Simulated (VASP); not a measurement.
Computed with PBEsol GGA, VASP's PBE PAW potentials (set 64) (plane waves; VASP 6.6.1).

VASP input:

### INCAR
```
# general
SYSTEM =ZrSe2
PREC   =Accurate
ENCUT  =480
LREAL  =.FALSE.
LASPH  =.TRUE.

# electronic loop
EDIFF  =1E-7
NELM   =100
ALGO   =Normal
LMAXMIX=4

# smearing
ISMEAR =0
SIGMA  =0.05

# functional
GGA    =PS

# ions
IBRION =2
NSW    =40
ISIF   =3
EDIFFG =-0.01
PSTRESS=20

# output
LWAVE  =.FALSE.
LCHARG =.FALSE.
```

**POSCAR**
```
ZrSe2
1.0
  1.8695412819  -3.2381407091   0.0000000000
  1.8695412819   3.2381407091   0.0000000000
  0.0000000000   0.0000000000   6.1464844399
Zr Se
1 2
Direct
  0.0000000000   0.0000000000   0.0000000000
  0.3333330000   0.6666670000   0.2576312751
  0.6666670000   0.3333330000   0.7423687249
```

File KPOINTS:
```
Automatic mesh
0
Gamma
6 6 4
0 0 0
```

POTCAR, in this order: Zr_sv Se (PBE.64 set). Program: vasp_std.

The run wrote:

File OUTCAR:
```
 ion  position               nearest neighbor table
   1  0.000  0.000  0.000-   2 2.68   3 2.68   3 2.68   2 2.68   3 2.68   2 2.68
   2  0.333  0.667  0.258-   1 2.68   1 2.68   1 2.68
   3  0.667  0.333  0.742-   1 2.68   1 2.68   1 2.68
  LATTYP: Found a hexagonal cell.
 ALAT       =     3.7390827561
 C/A-ratio  =     1.6438481951
 Subroutine PRICEL returns:
 Original cell was already a primitive cell.
 Subroutine GETGRP returns: Found 12 space group operations
The static configuration has the point symmetry D_3d.
The dynamic configuration has the point symmetry D_3d.
 Subroutine INISYM returns: Found 12 space group operations
 Subroutine IBZKPT returns following result:
 Found     24 irreducible k-points:

 Following reciprocal coordinates:
            Coordinates               Weight
  0.000000  0.000000  0.000000      1.000000
  0.166667 -0.000000  0.000000      6.000000
  0.333333  0.000000  0.000000      6.000000
  0.500000  0.000000  0.000000      3.000000
  0.166667  0.166667  0.000000      6.000000
  0.333333  0.166667  0.000000     12.000000
  0.333333  0.333333  0.000000      2.000000
...
```

File OSZICAR:
```
...
DAV:   5    -0.207806966041E+02   -0.54374E-03   -0.51605E-04  1376   0.134E-01    0.896E-02
DAV:   6    -0.207809266288E+02   -0.23002E-03   -0.80021E-04  1264   0.161E-01    0.140E-02
DAV:   7    -0.207809290564E+02   -0.24276E-05   -0.30015E-05   888   0.418E-02    0.967E-03
DAV:   8    -0.207809286156E+02    0.44086E-06   -0.28026E-06  1240   0.118E-02    0.290E-03
DAV:   9    -0.207809286796E+02   -0.64034E-07   -0.13140E-07   608   0.288E-03
   3 F= -.19872723E+02 E0= -.19872373E+02  d E =-.103783E-01
       N       E                     dE             d eps       ncg     rms          rms(c)
DAV:   1    -0.207865866666E+02   -0.56581E-02   -0.48103E-01   768   0.515E+00    0.557E-01
DAV:   2    -0.207820035425E+02    0.45831E-02   -0.26910E-02   824   0.138E+00    0.242E-01
DAV:   3    -0.207806730773E+02    0.13305E-02   -0.44023E-03  1152   0.443E-01    0.109E-01
DAV:   4    -0.207806861279E+02   -0.13051E-04   -0.36630E-04  1272   0.116E-01    0.816E-02
DAV:   5    -0.207807558629E+02   -0.69735E-04   -0.18781E-04  1312   0.711E-02    0.110E-02
DAV:   6    -0.207807601101E+02   -0.42472E-05   -0.87803E-06  1192   0.205E-02    0.358E-03
DAV:   7    -0.207807606499E+02   -0.53979E-06   -0.13514E-06  1144   0.784E-03    0.103E-03
DAV:   8    -0.207807606802E+02   -0.30300E-07   -0.93973E-08   536   0.235E-03
   4 F= -.19878630E+02 E0= -.19878102E+02  d E =-.590683E-02
       N       E                     dE             d eps       ncg     rms          rms(c)
DAV:   1    -0.208287105225E+02   -0.47950E-01   -0.43638E+00   768   0.155E+01    0.169E+00
DAV:   2    -0.207866818507E+02    0.42029E-01   -0.23817E-01   824   0.410E+00    0.721E-01
DAV:   3    -0.207748612166E+02    0.11821E-01   -0.45281E-02  1144   0.144E+00    0.354E-01
DAV:   4    -0.207752003045E+02   -0.33909E-03   -0.26479E-03  1040   0.302E-01    0.230E-01
DAV:   5    -0.207757360792E+02   -0.53577E-03   -0.30588E-03  1280   0.298E-01    0.107E-01
DAV:   6    -0.207757788455E+02   -0.42766E-04   -0.21030E-04   952   0.106E-01    0.314E-02
DAV:   7    -0.207757927842E+02   -0.13939E-04   -0.18730E-05  1456   0.365E-02    0.891E-03
DAV:   8    -0.207757935619E+02   -0.77769E-06   -0.22869E-06   936   0.123E-02    0.247E-03
DAV:   9    -0.207757935030E+02    0.58927E-07   -0.14132E-07   576   0.299E-03
   5 F= -.19891728E+02 E0= -.19891459E+02  d E =-.190055E-01
       N       E                     dE             d eps       ncg     rms          rms(c)
DAV:   1    -0.209539466242E+02   -0.17815E+00   -0.17645E+01   768   0.313E+01    0.347E+00
DAV:   2    -0.207756879896E+02    0.17826E+00   -0.97745E-01   824   0.824E+00    0.143E+00
DAV:   3    -0.207309979766E+02    0.44690E-01   -0.20088E-01  1136   0.304E+00    0.774E-01
DAV:   4    -0.207328983783E+02   -0.19004E-02   -0.12560E-02  1000   0.645E-01    0.473E-01
DAV:   5    -0.207347399387E+02   -0.18416E-02   -0.12281E-02  1192   0.626E-01    0.307E-01
DAV:   6    -0.207351779135E+02   -0.43797E-03   -0.18343E-03   936   0.268E-01    0.592E-02
DAV:   7    -0.207352485244E+02   -0.70611E-04   -0.19608E-04  1264   0.866E-02    0.223E-02
DAV:   8    -0.207352509043E+02   -0.23799E-05   -0.13497E-05   904   0.314E-02    0.723E-03
DAV:   9    -0.207352500689E+02    0.83541E-06   -0.21717E-06   880   0.125E-02    0.289E-03
DAV:  10    -0.207352500438E+02    0.25088E-07   -0.13851E-07   568   0.276E-03
   6 F= -.19886608E+02 E0= -.19886420E+02  d E =-.138852E-01
       N       E                     dE             d eps       ncg     rms          rms(c)
DAV:   1    -0.208474064895E+02   -0.11216E+00   -0.68643E+00   768   0.198E+01    0.215E+00
DAV:   2    -0.207856449940E+02    0.61761E-01   -0.43061E-01   832   0.549E+00    0.973E-01
DAV:   3    -0.207663644206E+02    0.19281E-01   -0.52310E-02  1152   0.160E+00    0.448E-01
DAV:   4    -0.207657118839E+02    0.65254E-03   -0.75799E-03  1176   0.525E-01    0.314E-01
DAV:   5    -0.207664958966E+02   -0.78401E-03   -0.27996E-03  1296   0.271E-01    0.729E-02
DAV:   6    -0.207665791465E+02   -0.83250E-04   -0.21885E-04  1328   0.937E-02    0.146E-02
DAV:   7    -0.207665815514E+02   -0.24048E-05   -0.23007E-05  1152   0.336E-02    0.738E-03
DAV:   8    -0.207665811894E+02    0.36196E-06   -0.24494E-06  1016   0.139E-02    0.104E-03
DAV:   9    -0.207665811950E+02   -0.56345E-08   -0.18758E-07   576   0.273E-03
   7 F= -.19895605E+02 E0= -.19895560E+02  d E =-.228822E-01
       N       E                     dE             d eps       ncg     rms          rms(c)
DAV:   1    -0.207966875250E+02   -0.30106E-01   -0.21080E+00   768   0.110E+01    0.947E-01
DAV:   2    -0.207735363484E+02    0.23151E-01   -0.14650E-01   904   0.242E+00    0.476E-01
DAV:   3    -0.207697308538E+02    0.38055E-02   -0.81343E-03  1024   0.609E-01    0.223E-01
DAV:   4    -0.207686719866E+02    0.10589E-02   -0.30803E-03   992   0.395E-01    0.556E-02
DAV:   5    -0.207686785448E+02   -0.65582E-05   -0.38674E-04   976   0.116E-01    0.351E-02
DAV:   6    -0.207686735177E+02    0.50271E-05   -0.27969E-05   936   0.374E-02    0.224E-02
DAV:   7    -0.207686722994E+02    0.12183E-05   -0.16410E-05   928   0.257E-02    0.540E-03
DAV:   8    -0.207686725003E+02   -0.20087E-06   -0.85578E-07  1064   0.721E-03    0.193E-03
DAV:   9    -0.207686724692E+02    0.31007E-07   -0.50127E-08   480   0.148E-03
   8 F= -.19899593E+02 E0= -.19899398E+02  d E =-.398786E-02
       N       E                     dE             d eps       ncg     rms          rms(c)
DAV:   1    -0.207686451588E+02    0.27341E-04   -0.90932E-04   784   0.228E-01    0.198E-02
DAV:   2    -0.207686349594E+02    0.10199E-04   -0.65451E-05   920   0.515E-02    0.995E-03
DAV:   3    -0.207686333025E+02    0.16568E-05   -0.35218E-06  1000   0.126E-02    0.470E-03
DAV:   4    -0.207686328662E+02    0.43634E-06   -0.13899E-06  1048   0.855E-03    0.115E-03
DAV:   5    -0.207686328988E+02   -0.32553E-07   -0.14089E-07   512   0.245E-03
   9 F= -.19899595E+02 E0= -.19899394E+02  d E =-.398976E-02
       N       E                     dE             d eps       ncg     rms          rms(c)
DAV:   1    -0.207754251466E+02   -0.67923E-02   -0.60505E-01   816   0.708E+00    0.122E+00
DAV:   2    -0.207606135454E+02    0.14812E-01   -0.56188E-02   816   0.210E+00    0.409E-01
DAV:   3    -0.207574857629E+02    0.31278E-02   -0.11752E-02  1144   0.699E-01    0.114E-01
DAV:   4    -0.207575519237E+02   -0.66161E-04   -0.10917E-03  1304   0.218E-01    0.111E-01
DAV:   5    -0.207577502076E+02   -0.19828E-03   -0.32333E-04  1352   0.103E-01    0.218E-02
DAV:   6    -0.207577718254E+02   -0.21618E-04   -0.80752E-05  1264   0.562E-02    0.882E-03
DAV:   7    -0.207577724967E+02   -0.67124E-06   -0.40628E-06   920   0.169E-02    0.137E-03
DAV:   8    -0.207577726464E+02   -0.14969E-06   -0.87297E-08   624   0.270E-03    0.489E-04
DAV:   9    -0.207577726123E+02    0.34026E-07   -0.11913E-08   432   0.873E-04
  10 F= -.19898127E+02 E0= -.19897902E+02  d E =0.146779E-02
       N       E                     dE             d eps       ncg     rms          rms(c)
DAV:   1    -0.207765037058E+02   -0.18731E-01   -0.34302E-01   816   0.533E+00    0.910E-01
DAV:   2    -0.207681836973E+02    0.83200E-02   -0.33672E-02   824   0.162E+00    0.309E-01
DAV:   3    -0.207663805876E+02    0.18031E-02   -0.63809E-03  1144   0.512E-01    0.818E-02
DAV:   4    -0.207663900985E+02   -0.95109E-05   -0.73184E-04  1296   0.179E-01    0.839E-02
DAV:   5    -0.207664821062E+02   -0.92008E-04   -0.14769E-04  1360   0.727E-02    0.220E-02
DAV:   6    -0.207664938202E+02   -0.11714E-04   -0.68584E-05  1256   0.498E-02    0.655E-03
DAV:   7    -0.207664937003E+02    0.11991E-06   -0.23376E-06   864   0.132E-02    0.167E-03
DAV:   8    -0.207664935411E+02    0.15919E-06   -0.59678E-08   592   0.237E-03    0.392E-04
DAV:   9    -0.207664935674E+02   -0.26303E-07   -0.79617E-09   392   0.773E-04
  11 F= -.19899769E+02 E0= -.19899563E+02  d E =-.174741E-03
```

### OUTCAR
```
------------------------ aborting loop because EDIFF is reached ----------------------------------------
  FORCE on cell =-STRESS in cart. coord.  units (eV):
  Direction    XX          YY          ZZ          XY          YZ          ZX
  --------------------------------------------------------------------------------------
  Total        0.8596927      0.8596928      0.8696258      0.0000000      0.0000000      0.0000000
  in kB       19.8377460     19.8377495     20.0669561      0.0000000      0.0000000      0.0000000
  external PRESSURE =      -0.0858494 kB  Pullay stress =      20.0000000 kB
  volume of cell :       69.43
      direct lattice vectors                 reciprocal lattice vectors
     1.843667642 -3.193326312 -0.000000000     0.271198555 -0.156576545  0.000000000
     1.843667642  3.193326312  0.000000000     0.271198555  0.156576545  0.000000000
    -0.000000000 -0.000000000  5.896652813     0.000000000 -0.000000000  0.169587736
  FREE ENERGIE OF THE ION-ELECTRON SYSTEM (eV)
  ---------------------------------------------------
  free  energy   TOTEN  =       -20.7664935674 eV

  energy  without entropy=      -20.7660805261  energy(sigma->0) =      -20.76628705
  enthalpy is  TOTEN    =       -19.8997694136 eV   P V=        0.8667241539

 reached required accuracy - stopping structural energy minimisation
```
(Selected blocks of OUTCAR.)

**CONTCAR**
```
ZrSe2
   1.00000000000000
     1.8436676417646078   -3.1933263115220858   -0.0000000000000000
     1.8436676417646078    3.1933263115220858    0.0000000000000000
    -0.0000000000000000   -0.0000000000000000    5.8966528133998928
  Zr              Se
     1     2
Direct
     0.0000000000000000    0.0000000000000000    0.0000000000000000
     0.3333330000000032    0.6666669999999968    0.2716145051103400
     0.6666669999999968    0.3333330000000032    0.7283854948896600
```

Energy and stress use the plane-wave basis of the starting cell. Without a dispersion term in the relaxation, distances and binding between the weakly bound layers, chains or molecules are unreliable, and so is what depends on them.

The compound is ZrSe2 in the 1T layered structure. This run relaxes it under an external pressure of 2 GPa. Symmetry was kept, so distortions that lower it aren't found. The k-mesh is coarse (spacing up to 0.33 per Å, 2π included), so the numbers may not be converged in it.
